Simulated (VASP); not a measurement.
# Si (a cell with a defect) in VASP: further runs

Runs on Si (a cell with a defect). Level: LDA. Tasks: single point.

All numbers are computed with VASP 6.6.1; they aren't measurements. Logs are shortened: lines on timing, memory, paths and dates and some standing lists are left out, and cuts for length are marked.

## Step 1: The cell of the first run

The cell holds a defect, 17 atoms: a = 7.679 Å, b = 7.679 Å, c = 7.679 Å, α = 60.00°, β = 60.00°, γ = 60.00°.

## Step 2: Single point, LDA

The input, INCAR:

```
SYSTEM = Si
ALGO = Normal
EDIFF = 1E-7
ENCUT = 520
ISIF = 2
ISMEAR = 0
LASPH = .TRUE.
LCHARG = .FALSE.
LREAL = Auto
LWAVE = .FALSE.
NBANDS = 48
NELM = 60
PREC = Accurate
SIGMA = 0.02
```

The input, KPOINTS:

```
k-points
0
G
  2 2 2
  0 0 0
```

The input, POSCAR:

```
Si
1.0
    0.0000000000      5.4300000000      5.4300000000
    5.4300000000      0.0000000000      5.4300000000
    5.4300000000      5.4300000000      0.0000000000
Si
17
Direct
   -0.0048578269     -0.0056600368      0.0006230203
    0.1361872928      0.1349545120      0.0920390424
    0.0123276243      0.0111697974      0.4635727440
    0.1170790976      0.1164234807      0.6217536832
   -0.0045727440      0.5080493554      0.0005791897
    0.1210688766      0.6223801105      0.1325712707
   -0.0095956722      0.5018409761      0.5044407919
    0.1173734807      0.6430331492      0.6217438306
    0.5092655617     -0.0056023941      0.0006230203
    0.6232154696      0.1203942910      0.1326042357
    0.5026809392     -0.0103651013      0.5044623389
    0.6441524862      0.1164769797      0.6217605893
    0.4947909761      0.4941152855      0.0158268877
    0.6234548803      0.6224287293      0.1325720074
    0.5027931860      0.5018594843      0.5044430939
    0.6193802026      0.6185930939      0.6421418969
    0.2661045120      0.2649625230      0.7022339779
```

Potentials or basis: VASP PAW LDA potentials, release 64 (Si).

On the command line:

```
$ cat potpaw_LDA.64/Si/POTCAR > POTCAR
$ mpirun -np 1 vasp_std > vasp.out
```

OUTCAR:

```text
SYSTEM = Si
   EDIFF = 1E-7
   ENCUT = 520
   ISIF = 2
   ISMEAR = 0
   LASPH = .TRUE.
   LREAL = Auto
   NELM = 60
   PREC = Accurate

 ion  position               nearest neighbor table
   1  0.995  0.994  0.001-  10 2.33   6 2.33   2 2.35   4 2.38  17 2.95
   2  0.136  0.135  0.092-   3 2.33   1 2.35   9 2.35   5 2.35  17 2.44
   3  0.012  0.011  0.464-   8 2.32  12 2.32   4 2.32   2 2.33
   4  0.117  0.116  0.622-   3 2.32   1 2.38  17 2.39   7 2.42  11 2.42
   5  0.995  0.508  0.001-   6 2.33  14 2.33   2 2.35   8 2.38  17 2.95
   6  0.121  0.622  0.133-   7 2.33   5 2.33   1 2.33  13 2.34
   7  0.990  0.502  0.504-  16 2.33   6 2.33   4 2.42   8 2.42  17 2.59
   8  0.117  0.643  0.622-   3 2.32   5 2.38  17 2.39  15 2.42   7 2.42
   9  0.509  0.994  0.001-  10 2.33  14 2.33   2 2.35  12 2.38  17 2.95
  10  0.623  0.120  0.133-  11 2.33   9 2.33   1 2.33  13 2.34
  11  0.503  0.990  0.504-  16 2.33  10 2.33   4 2.42  12 2.42  17 2.59
  12  0.644  0.116  0.622-   3 2.32   9 2.38  17 2.39  15 2.42  11 2.42
  13  0.495  0.494  0.016-  16 2.34  10 2.34   6 2.34  14 2.34
  14  0.623  0.622  0.133-  15 2.33   5 2.33   9 2.33  13 2.34
  15  0.503  0.502  0.504-  16 2.33  14 2.33  12 2.42   8 2.42  17 2.59
  16  0.619  0.619  0.642-  15 2.33   7 2.33  11 2.33  13 2.34
  17  0.266  0.265  0.702-   4 2.39  12 2.39   8 2.39   2 2.44  11 2.59   7 2.59  15 2.59   5 2.95
                             9 2.95   1 2.95

  LATTYP: Found a face centered cubic cell.
 ALAT       =    10.8600000000

  Lattice vectors:

 A1 = (   0.0000000000,   5.4300000000,   5.4300000000)
 A2 = (   5.4300000000,   0.0000000000,   5.4300000000)
 A3 = (   5.4300000000,   5.4300000000,   0.0000000000)

Analysis of symmetry for initial positions (statically):
=====================================================================
 Subroutine PRICEL returns:
 Original cell was already a primitive cell.

 Routine SETGRP: Setting up the symmetry group for a
 face centered cubic supercell.

 Subroutine GETGRP returns: Found  1 space group operations
 (whereof  1 operations were pure point group operations)
 out of a pool of 48 trial point group operations.

The static configuration has the point symmetry C_1 .

Analysis of symmetry for dynamics (positions and initial velocities):
=====================================================================
 Subroutine PRICEL returns:
 Original cell was already a primitive cell.

 Routine SETGRP: Setting up the symmetry group for a
 face centered cubic supercell.

 Subroutine GETGRP returns: Found  1 space group operations
[... 123 lines left out ...]
   ISYM   =      2    0-nonsym 1-usesym 2-fastsym
   POTIM  = 0.5000    time-step for ionic-motion
   TEBEG  =    0.0;   TEEND  =   0.0 temperature during run
   PSTRESS=    0.0 pullay stress
   NELECT =      68.0000    total number of electrons
   NUPDOWN=      -1.0000    fix difference up-down
   EMIN   =  10.00;   EMAX   =-10.00  energy-range for DOS
   EFERMI =   0.00;   METHOD = LEGACY
   ISMEAR =     0;   SIGMA  =   0.02  broadening in eV -4-tet -1-fermi 0-gaus
   EFERMI_NEDOS =   21; number of points for ismear=-14 and -15
   IALGO  =     38    algorithm
   IMIX   =      4    mixing-type and parameters
     AMIX     =   0.40;   BMIX     =  1.00
     AMIX_MAG =   1.60;   BMIX_MAG =  1.00
  volume/ion in A,a.u.               =      18.84       127.11
  Fermi-wavevector in a.u.,A,eV,Ry     =   0.976715  1.845724 12.979587  0.953973
  Thomas-Fermi vector in A             =   2.107356
   LORBIT       =      0    0 simple, 1 ext, 2 COOP (PROOUT), +10 PAW based schemes
   GGA     = CA    functional components
   LHFCALC =     F    Hartree Fock is set to
   AEXX    =    0.0000 exact exchange contribution
   IVDW    =     0    specifies the selected vdW correction
   LEPSILON=     F    determine dielectric tensor
   LRPA    =     F    only Hartree local field effects (RPA)
 non-spin polarized calculation
 Gauss-broadening in eV      SIGMA  =   0.02
  energy-cutoff  :      520.00
  volume of cell :      320.21
 maximum number of plane-waves:      8646
 NGX is ok and might be reduce to    60
   NGX = 29   NGY = 29   NGZ = 29

 number of electron      67.9999999 magnetization

 Free energy of the ion-electron system (eV)
  ---------------------------------------------------
  ext. energy  EPLUGINS =         0.00000000
  ---------------------------------------------------
  free energy    TOTEN  =       -97.45247097 eV

  energy without entropy =      -97.44861598  energy(sigma->0) =      -97.45054347

 E-fermi :   6.7799     XC(G=0):  -9.8535

 val. band max:        6.6527770492   @ k =   0.0000   0.0000   0.0000
 cond. band min:       6.7856195905   @ k =   0.5000   0.5000   0.0000
 fundamental gap:      0.1328425413
 Fermi energy:         6.7799102982

 k-point     1 :       0.0000    0.0000    0.0000
  band No.  band energies     occupation
      1      -6.3458      2.00000
      2      -3.8687      2.00000
      3      -3.6755      2.00000
      4      -3.6753      2.00000
      5      -3.5720      2.00000
      6      -2.7966      2.00000
[... 381 lines left out ...]
     45      10.0381      0.00000
     46      10.1927      0.00000
 [bands above 46 left out]

------------------------ aborting loop because EDIFF is reached ----------------------------------------

  FORCE on cell =-STRESS in cart. coord.  units (eV):
  Direction    XX          YY          ZZ          XY          YZ          ZX
  --------------------------------------------------------------------------------------
  -------------------------------------------------------------------------------------
  Total        3.0288380      2.9958694      2.9895107     -0.5154030      0.5097700      0.5137519
  in kB       15.1550418     14.9900807     14.9582645     -2.5788618      2.5506767      2.5706002
  external PRESSURE =      15.0344623 kB  Pullay stress =       0.0000000 kB

 VOLUME and BASIS-vectors are now :
 -----------------------------------------------------------------------------
  energy-cutoff  :      520.00
  volume of cell :      320.21
      direct lattice vectors                 reciprocal lattice vectors
     0.000000000  5.430000000  5.430000000    -0.092081031  0.092081031  0.092081031
     5.430000000  0.000000000  5.430000000     0.092081031 -0.092081031  0.092081031
     5.430000000  5.430000000  0.000000000     0.092081031  0.092081031 -0.092081031

 POSITION                                       TOTAL-FORCE (eV/Angst)
 -----------------------------------------------------------------------------------
      5.40265      5.40701     10.80289         0.000015     -0.000588      0.040977
      1.23258      1.23927      1.47230         0.093123      0.092685     -0.092267
      2.57785      2.58414      0.12759         0.067189      0.067177     -0.067526
      4.00830      4.01186      1.26792         0.016683      0.019769      0.114752
      2.76185      5.40832      8.16388        -0.039258     -0.001649      0.001598
      4.09939      1.37727      4.03693        -0.018079     -0.033653      0.019876
[... 9 lines left out ...]
      6.84579      6.85007      6.72219        -0.026050     -0.025264      0.025196
      5.25188      5.25808      2.88369         0.157255      0.157984     -0.157965
 -----------------------------------------------------------------------------------
    total drift:                               -0.000580     -0.007556      0.005874

  FREE ENERGIE OF THE ION-ELECTRON SYSTEM (eV)
  ---------------------------------------------------
  free  energy   TOTEN  =       -97.4524709720 eV

  energy  without entropy=      -97.4486159757  energy(sigma->0) =      -97.45054347
```

OSZICAR:

```text
N       E                     dE             d eps       ncg     rms          rms(c)
DAV:   1     0.157347054451E+03    0.15735E+03   -0.26097E+04   768   0.117E+03
DAV:   2    -0.839770038826E+02   -0.24132E+03   -0.22878E+03   936   0.171E+02
DAV:   3    -0.992880326878E+02   -0.15311E+02   -0.14906E+02   976   0.382E+01
DAV:   4    -0.996399706229E+02   -0.35194E+00   -0.35024E+00   952   0.713E+00
DAV:   5    -0.996490425550E+02   -0.90719E-02   -0.90672E-02   960   0.110E+00    0.150E+01
DAV:   6    -0.980916452589E+02    0.15574E+01   -0.11609E+00   896   0.312E+00    0.898E+00
DAV:   7    -0.974516667029E+02    0.63998E+00   -0.15558E+00   888   0.350E+00    0.942E-01
DAV:   8    -0.974537990452E+02   -0.21323E-02   -0.83070E-02   920   0.106E+00    0.482E-01
DAV:   9    -0.974524591770E+02    0.13399E-02   -0.52330E-03   920   0.248E-01    0.207E-01
DAV:  10    -0.974524530933E+02    0.60837E-05   -0.60303E-04   952   0.803E-02    0.898E-02
DAV:  11    -0.974524704416E+02   -0.17348E-04   -0.64586E-05   928   0.302E-02    0.265E-02
DAV:  12    -0.974524709470E+02   -0.50534E-06   -0.47980E-06   976   0.834E-03    0.853E-03
DAV:  13    -0.974524709787E+02   -0.31742E-07   -0.14835E-06   896   0.401E-03    0.168E-03
DAV:  14    -0.974524709720E+02    0.67312E-08   -0.13366E-07   632   0.142E-03
   1 F= -.97452471E+02 E0= -.97450543E+02  d E =-.385500E-02
```

It took 2.2 min on 1 thread of Intel Xeon Platinum 8375C at 2.90GHz (Ice Lake), shared host; peak memory 0.37 GiB.

What came out:

* Free energy: -97.4525 eV
* Pressure: 1.5 GPa
* Largest force: 0.273 eV/Å
* Band gap on the k mesh: zero (band 34 reaches 6.79 eV, above the bottom of band 35 at 6.65 eV)

Forces on the atoms (eV/Å):
```
Si   0.000 -0.001  0.041
Si   0.093  0.093 -0.092
Si   0.067  0.067 -0.068
Si   0.017  0.020  0.115
Si  -0.039 -0.002  0.002
Si  -0.018 -0.034  0.020
Si  -0.016 -0.044  0.018
Si  -0.115  0.017 -0.018
Si  -0.001 -0.041  0.000
Si  -0.034 -0.017  0.018
Si  -0.044 -0.017  0.017
Si   0.016 -0.116 -0.020
Si  -0.022 -0.021  0.021
Si  -0.019 -0.020  0.033
Si  -0.016 -0.017  0.046
Si  -0.026 -0.025  0.025
Si   0.157  0.158 -0.158
```

Caveat: the k points lie up to 0.50 Å⁻¹ apart.

## Step 3: Single point, LDA

The input, INCAR:

```
SYSTEM = Si
PREC = Accurate ; ENCUT = 520
EDIFF = 1E-7 ; ISMEAR = 0
SIGMA = 0.02 ; LREAL = Auto
LASPH = .TRUE. ; NELM = 100
ALGO = Normal ; ISIF = 2
LWAVE = .FALSE. ; LCHARG = .FALSE.
GGA = CA ; NBANDS = 48
```

The input, KPOINTS:

```
regular mesh
0
G
  2 2 2
  0 0 0
```

The input, POSCAR:

```
Si
1.0
    0.0000000000      5.4300000000      5.4300000000
    5.4300000000      0.0000000000      5.4300000000
    5.4300000000      5.4300000000      0.0000000000
Si
17
Direct
   -0.0085963168     -0.0092040516      0.0017097606
    0.1477742173      0.1464504604      0.0574250460
    0.0206533149      0.0197067219      0.4385262431
    0.1053284530      0.1049453959      0.6275949355
   -0.0081798343      0.5141326888      0.0018470534
    0.1219773481      0.6195066298      0.1376147330
   -0.0074894107      0.4982686004      0.5099109576
    0.1055695212      0.6607582873      0.6277763352
    0.5155001842     -0.0091176796      0.0017543278
    0.6201557090      0.1216442910      0.1375886740
    0.4989131676     -0.0080617864      0.5098569982
    0.6616816759      0.1049776243      0.6276500000
    0.4936142726      0.4932569982      0.0192203499
    0.6205126151      0.6195811234      0.1376407919
    0.4989270718      0.4982613260      0.5099429098
    0.6178187845      0.6172576427      0.6467524862
    0.2848201657      0.2838680479      0.6460376611
```

Potentials or basis: VASP PAW LDA potentials, release 64 (Si).

On the command line:

```
$ cat potpaw_LDA.64/Si/POTCAR > POTCAR
$ mpirun -np 1 vasp_std > vasp.out
```

OUTCAR:

```text
SYSTEM = Si
   PREC = Accurate
   ENCUT = 520
   EDIFF = 1E-7
   ISMEAR = 0
   LREAL = Auto
   LASPH = .TRUE.
   NELM = 100
   ISIF = 2
   GGA = CA

 ion  position               nearest neighbor table
   1  0.991  0.991  0.002-  10 2.33   6 2.33   2 2.35   4 2.35
   2  0.148  0.146  0.057-   5 2.35   9 2.35   1 2.35   3 2.39  17 2.58
   3  0.021  0.020  0.439-   4 2.30  12 2.30   8 2.30   2 2.39
   4  0.105  0.105  0.628-   3 2.30   1 2.35  17 2.47   7 2.48  11 2.48
   5  0.992  0.514  0.002-   6 2.33  14 2.33   2 2.35   8 2.35
   6  0.122  0.620  0.138-  13 2.33   5 2.33   1 2.33   7 2.33
   7  0.993  0.498  0.510-   6 2.33  16 2.35  17 2.40   4 2.48   8 2.48
   8  0.106  0.661  0.628-   3 2.30   5 2.35  17 2.47  15 2.48   7 2.48
   9  0.516  0.991  0.002-  10 2.33  14 2.33   2 2.35  12 2.35
  10  0.620  0.122  0.138-  13 2.33   9 2.33   1 2.33  11 2.33
[... 613 lines left out ...]
  external PRESSURE =       8.6569496 kB  Pullay stress =       0.0000000 kB

 VOLUME and BASIS-vectors are now :
 -----------------------------------------------------------------------------
  energy-cutoff  :      520.00
  volume of cell :      320.21
      direct lattice vectors                 reciprocal lattice vectors
     0.000000000  5.430000000  5.430000000    -0.092081031  0.092081031  0.092081031
     5.430000000  0.000000000  5.430000000     0.092081031 -0.092081031  0.092081031
     5.430000000  5.430000000  0.000000000     0.092081031  0.092081031 -0.092081031

 POSITION                                       TOTAL-FORCE (eV/Angst)
 -----------------------------------------------------------------------------------
      5.38931      5.39261     10.76334         0.007227      0.007839      0.016583
      1.10704      1.11423      1.59764         0.019568      0.016036     -0.014378
      2.48820      2.49334      0.21915         0.026274      0.029252     -0.030174
      3.97769      3.97977      1.14179        -0.030720     -0.027570     -0.006090
      2.80177      5.39561      8.17732        -0.013119      0.007060     -0.006769
      4.11117      1.40959      4.02626        -0.007275     -0.012569      0.009662
[... 9 lines left out ...]
      6.86357      6.86662      6.70646         0.061874      0.059797     -0.059493
      5.04939      5.05456      3.08798        -0.022664     -0.024168      0.024170
 -----------------------------------------------------------------------------------
    total drift:                                0.005318      0.003517     -0.004647

  FREE ENERGIE OF THE ION-ELECTRON SYSTEM (eV)
  ---------------------------------------------------
  free  energy   TOTEN  =       -97.2639372505 eV

  energy  without entropy=      -97.2600818317  energy(sigma->0) =      -97.26200954
```

Wall time 2.6 min (1 thread of Intel Xeon Platinum 8375C at 2.90GHz (Ice Lake), shared host); peak memory 0.37 GiB.

Results:

```yaml
Free_energy: -97.2639 eV
Pressure: 0.9 GPa
Largest_force: 0.105 eV/Å
Band_gap_on_the_k_mesh: zero (band 34 reaches 6.70 eV, above the bottom of band 35 at 6.62 eV)
```

Forces in eV/Å, atoms in the order of the input:
```
Si   0.007  0.008  0.017
Si   0.020  0.016 -0.014
Si   0.026  0.029 -0.030
Si  -0.031 -0.028 -0.006
Si  -0.013  0.007 -0.007
Si  -0.007 -0.013  0.010
Si  -0.017  0.012  0.018
Si   0.006 -0.032  0.031
Si   0.007 -0.016 -0.008
Si  -0.014 -0.007  0.008
Si   0.011 -0.017  0.017
Si  -0.032  0.006  0.028
Si   0.023  0.025 -0.026
Si  -0.008 -0.010  0.012
Si  -0.017 -0.018 -0.013
Si   0.062  0.060 -0.059
Si  -0.023 -0.024  0.024
```

Stress tensor (GPa, compression positive):
```
 0.88 -0.48  0.48
-0.48  0.86  0.47
 0.48  0.47  0.85
```

Levels at points of the mesh, in eV from the Fermi level:
```tsv
k point	band 30	band 31	band 32	band 33	band 34	band 35	band 36	band 37	band 38	band 39
(0.00, 0.00, 0.00)	-1.43	-1.13	-0.69	-0.69	-0.46	-0.08	-0.08	0.20	0.20	0.72
(0.50, 0.00, 0.00)	-1.43	-1.34	-1.32	-0.89	-0.15	0.14	0.69	0.88	0.99	1.29
(0.00, 0.50, 0.00)	-1.42	-1.34	-1.32	-0.88	-0.15	0.14	0.69	0.88	0.99	1.29
(0.00, 0.00, 0.50)	-1.35	-1.35	-1.27	-1.27	-0.28	0.37	0.38	1.12	1.12	1.18
(0.50, 0.50, 0.50)	-1.43	-1.34	-1.32	-0.89	-0.15	0.14	0.69	0.88	0.99	1.29
(0.50, 0.50, 0.00)	-1.91	-1.86	-1.68	-0.81	0.01	0.39	1.24	1.40	1.51	1.89
(0.00, 0.50, 0.50)	-1.91	-1.86	-1.68	-0.81	0.01	0.39	1.24	1.40	1.51	1.89
(0.50, 0.00, 0.50)	-1.91	-1.86	-1.68	-0.81	0.01	0.39	1.24	1.40	1.51	1.89
```

Caveat: the k points lie up to 0.50 Å⁻¹ apart.

## Step 4: Single point, LDA

The input, INCAR:

```
SYSTEM = Si
PREC = Accurate
ENCUT = 520
EDIFF = 1E-6
ISMEAR = 0
SIGMA = 0.02
LREAL = Auto
LASPH = .TRUE.
NELM = 80
ALGO = Normal
ISIF = 2
LWAVE = .FALSE.
LCHARG = .FALSE.
GGA = CA
NBANDS = 48
```

KPOINTS is that of step 3.

The input, POSCAR:

```
Si
1.0
    0.0000000000      5.4300000000      5.4300000000
    5.4300000000      0.0000000000      5.4300000000
    5.4300000000      5.4300000000      0.0000000000
Si
17
Direct
   -0.0026971455     -0.0033849908     -0.0051989871
    0.1425742173      0.1425729282      0.0722313076
    0.0169960405      0.0160689687      0.4495227440
    0.1124257827      0.1128149171      0.6227018416
   -0.0029681400      0.5113974217     -0.0057806630
    0.1168136280      0.6241090239      0.1343049724
   -0.0198206262      0.5059412523      0.5059979742
    0.1139067219      0.6503593923      0.6219304788
    0.5112796501     -0.0034612339     -0.0053604972
    0.6247828729      0.1156342541      0.1345823204
    0.5064594843     -0.0198489871      0.5063386740
    0.6515418969      0.1132317680      0.6224859116
    0.4867257827      0.4855904236      0.0404563536
    0.6244591160      0.6240174954      0.1341904236
    0.5076286372      0.5062781768      0.5058551565
    0.6113244936      0.6111156538      0.6661042357
    0.3056814917      0.3049735727      0.5833446593
```

On the command line:

```
$ cat potpaw_LDA.64/Si/POTCAR > POTCAR
$ mpirun -np 1 vasp_std > vasp.out
```

It took 2.6 min on 1 thread of Intel Xeon Platinum 8375C at 2.90GHz (Ice Lake), shared host; peak memory 0.37 GiB.

Results (log left out):

| Item | Value |
| --- | --- |
| Free energy | -97.2404 eV |
| Pressure | 1.4 GPa |
| Largest force | 0.028 eV/Å |
| Band gap on the k mesh | zero (band 34 reaches 6.66 eV, above the bottom of band 35 at 6.63 eV) |

Forces on the atoms (eV/Å):
```
Si   0.001  0.001  0.011
Si  -0.006 -0.004  0.002
Si  -0.001 -0.004  0.005
Si   0.011 -0.004  0.004
Si  -0.012  0.000  0.000
Si   0.007  0.000 -0.005
Si  -0.005  0.005 -0.007
Si  -0.022  0.014 -0.009
Si   0.000 -0.011 -0.001
Si  -0.002  0.008 -0.006
Si   0.014 -0.007  0.003
Si   0.016 -0.010  0.004
Si   0.002  0.002 -0.002
Si   0.007  0.006 -0.001
Si  -0.002  0.008 -0.002
Si  -0.010 -0.008  0.008
Si   0.001  0.004 -0.005
```

Stress tensor (GPa, compression positive):
```
 1.32 -0.40  0.42
-0.40  1.37  0.49
 0.42  0.49  1.39
```

Levels at points of the mesh, in eV from the Fermi level:
| k point | band 31 | band 32 | band 33 | band 34 | band 35 | band 36 | band 37 | band 38 |
| --- | --- | --- | --- | --- | --- | --- | --- | --- |
| (0.00, 0.00, 0.00) | -1.40 | -0.62 | -0.61 | -0.44 | -0.01 | 0.01 | 0.24 | 0.24 |
| (0.50, 0.00, 0.00) | -1.30 | -1.29 | -0.84 | -0.27 | 0.29 | 0.65 | 0.95 | 1.09 |
| (0.00, 0.50, 0.00) | -1.30 | -1.29 | -0.84 | -0.27 | 0.29 | 0.65 | 0.95 | 1.09 |
| (0.00, 0.00, 0.50) | -1.36 | -1.20 | -1.20 | 0.02 | 0.48 | 0.50 | 1.17 | 1.18 |
| (0.50, 0.50, 0.50) | -1.30 | -1.29 | -0.84 | -0.27 | 0.29 | 0.65 | 0.95 | 1.09 |
| (0.50, 0.50, 0.00) | -1.82 | -1.65 | -0.44 | -0.19 | 0.57 | 1.39 | 1.51 | 1.64 |
| (0.00, 0.50, 0.50) | -1.82 | -1.65 | -0.45 | -0.19 | 0.56 | 1.39 | 1.51 | 1.63 |
| (0.50, 0.00, 0.50) | -1.82 | -1.65 | -0.45 | -0.19 | 0.57 | 1.39 | 1.51 | 1.63 |

Caveat: the k points lie up to 0.50 Å⁻¹ apart.
